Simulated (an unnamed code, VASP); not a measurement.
# Cross-check of SiC ((6,0) SiC nanotube) between VASP and the unnamed code, part 3 of 3

Wanted: the spread between two codes on one cell, functional and k mesh. Of the first pair: The structure shown is the start of the unnamed-code relaxation below; VASP solves that cell, so the two are compared at the walk's first step.

VASP 6.6.1 and the unnamed code.

So far. Step 4 (Comparison): The forces differ by 3.3 meV/Å r.m.s., which is 0.6 % of the r.m.s. force of 0.526 eV/Å (both taken over all components).

**5. The unnamed code: relaxation, PBE**

This run makes the geometry at which the two programs are then compared. The cell compared in this pair holds 861.25 Å³, against 868.99 Å³ for the pair before.

The structure compared here is the end of the unnamed-code relaxation.

This is the run of step 2 again, met here at its other cell.

**6. VASP: single point, PBE, cell relaxed in part, pair 2**

The same cell, functional, mesh and smearing now go to VASP, with its own data sets.

Input file INCAR:

```
SYSTEM = SiC
PREC = Accurate
ENCUT = 600
EDIFF = 1E-06
NELM = 120
ISMEAR = -1
SIGMA = 0.05
LREAL = .FALSE.
ALGO = Normal
GGA = PE
NBANDS = 72
LORBIT = 11
LWAVE = .FALSE.
LCHARG = .FALSE.
ISIF = 2
LASPH = .TRUE.
GGA_COMPAT = .FALSE.
EFERMI = MIDGAP
KPAR = 4
```

Input file POSCAR:

```
SiC
1.0
   12.7210000000      0.0000000000      0.0000000000
    0.0000000000     12.7210000000      0.0000000000
    0.0000000000      0.0000000000      5.3221225351
Si C
12 12
Direct
    0.7315697935      0.5000107043      0.9992861433
    0.2993857303      0.6158511184      0.4992835998
    0.2993857303      0.3841702902      0.4992835998
    0.5000107043      0.7315697935      0.4992861433
    0.5000107043      0.2684516152      0.4992861433
    0.7006356784      0.6158511184      0.4992835998
    0.7006356784      0.3841702902      0.4992835998
    0.2684516152      0.5000107043      0.9992861433
    0.3841702902      0.7006356784      0.9992835998
    0.3841702902      0.2993857303      0.9992835998
    0.6158511184      0.7006356784      0.9992835998
    0.6158511184      0.2993857303      0.9992835998
    0.2572329940      0.5000107043      0.3340393339
    0.3785772305      0.7103325304      0.3340536611
    0.3785772305      0.2896888782      0.3340536611
    0.6214441782      0.7103325304      0.3340536611
    0.6214441782      0.2896888782      0.3340536611
    0.7427884147      0.5000107043      0.3340393339
    0.2896888782      0.6214441782      0.8340536611
    0.2896888782      0.3785772305      0.8340536611
    0.5000107043      0.7427884147      0.8340393339
    0.5000107043      0.2572329940      0.8340393339
    0.7103325304      0.6214441782      0.8340536611
    0.7103325304      0.3785772305      0.8340536611
```

Input file KPOINTS:

```
Automatic mesh
0
Gamma
1 1 15
0 0 0
```

PAW data sets: Si and C (PBE family, release 64).

Started as:

```
$ mpirun -np 4 vasp_std
```

The program printed:

```text
[banner, memory and clock lines left out]
running    4 mpi-ranks, on    1 nodes
[...]
[... a notice as in an earlier step ...]

 LDA part: xc-table for (Slater+PW92), standard interpolation
 POSCAR, INCAR and KPOINTS ok, starting setup
[...]
entering main loop
       N       E                     dE             d eps       ncg     rms          rms(c)
DAV:   1     0.615234525211E+03    0.61523E+03   -0.37121E+04  1152   0.114E+03
DAV:   2    -0.800121718936E+02   -0.69525E+03   -0.65287E+03  1608   0.222E+02
DAV:   3    -0.191932964719E+03   -0.11192E+03   -0.11012E+03  1480   0.844E+01
DAV:   4    -0.198087410896E+03   -0.61544E+01   -0.61296E+01  1496   0.235E+01
[...]
DAV:  18    -0.164424751118E+03   -0.82787E-05   -0.38732E-06  1088   0.427E-03    0.242E-03
DAV:  19    -0.164424754057E+03   -0.29392E-05   -0.71522E-07  1096   0.231E-03    0.634E-04
DAV:  20    -0.164424754904E+03   -0.84660E-06   -0.17275E-07   960   0.120E-03
   1 F= -.16442475E+03 E0= -.16442464E+03  d E =-.220269E-03
```

Parts of OUTCAR (step 6):

```text
  Total       -0.3113071     -0.3113071     -0.4409513      0.0000000      0.0000000      0.0000000
  in kB       -0.5791249     -0.5791249     -0.8203022      0.0000000      0.0000000      0.0000000
  external PRESSURE =      -0.6595173 kB  Pullay stress =       0.0000000 kB

 POSITION                                       TOTAL-FORCE (eV/Angst)
 -----------------------------------------------------------------------------------
      9.30630      6.36064      5.31832         0.001619      0.000000      0.013927
      3.80849      7.83424      2.65725         0.002126     -0.002086      0.015167
      3.80849      4.88703      2.65725         0.002126      0.002086      0.015167
      6.36064      9.30630      2.65726        -0.000000      0.001619      0.013927
      6.36064      3.41497      2.65726        -0.000000     -0.001619      0.013927
      8.91279      7.83424      2.65725        -0.002126     -0.002086      0.015167
      8.91279      4.88703      2.65725        -0.002126      0.002086      0.015167
      3.41497      6.36064      5.31832        -0.001619      0.000000      0.013927
      4.88703      8.91279      5.31831         0.002086     -0.002126      0.015167
      4.88703      3.80849      5.31831         0.002086      0.002126      0.015167
      7.83424      8.91279      5.31831        -0.002086     -0.002126      0.015167
      7.83424      3.80849      5.31831        -0.002086      0.002126      0.015167
      3.27226      6.36064      1.77780         0.002493      0.000000     -0.013396
      4.81588      9.03614      1.77787         0.000901     -0.001528     -0.015433
[...]
-----------------------------------------------------------------------------------
    total drift:                               -0.000003      0.000002      0.000925

  FREE ENERGIE OF THE ION-ELECTRON SYSTEM (eV)
  ---------------------------------------------------
  free  energy   TOTEN  =      -164.4247549037 eV

  energy  without entropy=     -164.4245346352  energy(sigma->0) =     -164.42464477

[... 1 part as in an earlier step ...]

[... 2 further parts left out ...]
[key lines of the parts left out:]
E-fermi :  -0.8246
```

**7. Differences**

What differs besides the data sets and the points named for the pairs above, as far as they apply: the cutoff is 420 eV in the unnamed code and 600 eV in VASP; the unnamed code's pressure holds a Pulay correction, VASP's none. Total energies have different zeros and are not compared.

Compared:

| quantity | unnamed code | VASP | difference |
| --- | --- | --- | --- |
| pressure (GPa) | -0.01 | -0.07 | +0.06 |
| gap on the k mesh (eV) | 0.723 | 0.713 | +0.010 |

The largest component of a force difference here is 3 meV/Å. A gap on the mesh is an upper bound, since the band edges may lie between its points.

**8. Outcome**

| Item | Value |
| --- | --- |
| r.m.s. force difference (single point, PBE, start cell, pair 1) | 0.63 % of the r.m.s. force |
| difference in gap on the k mesh (single point, PBE, cell relaxed in part, pair 2) | 0.0098 eV |

What this shows: The r.m.s. force difference is 0.63 % of the r.m.s. force (single point, PBE, start cell, pair 1), within the 3 % picked in this series as the mark of a large difference. How closely two codes agree says nothing of how well the functional describes the real material.

[Lines on the potential files, build, host, timing and source positions are cut from VASP's logs without a mark.]

[Logs are printed without paths, hosts, clocks, repeated set-up lines and the standing remarks that a program may print on its own settings, such as how far it seeks lower states.]

[Hosts, paths, dates, database ids (printed as entryN), source tags and the programs' standing remarks are cut or masked in the printed files.]

[VASP runs that did not converge can be left out without a line of their own.]
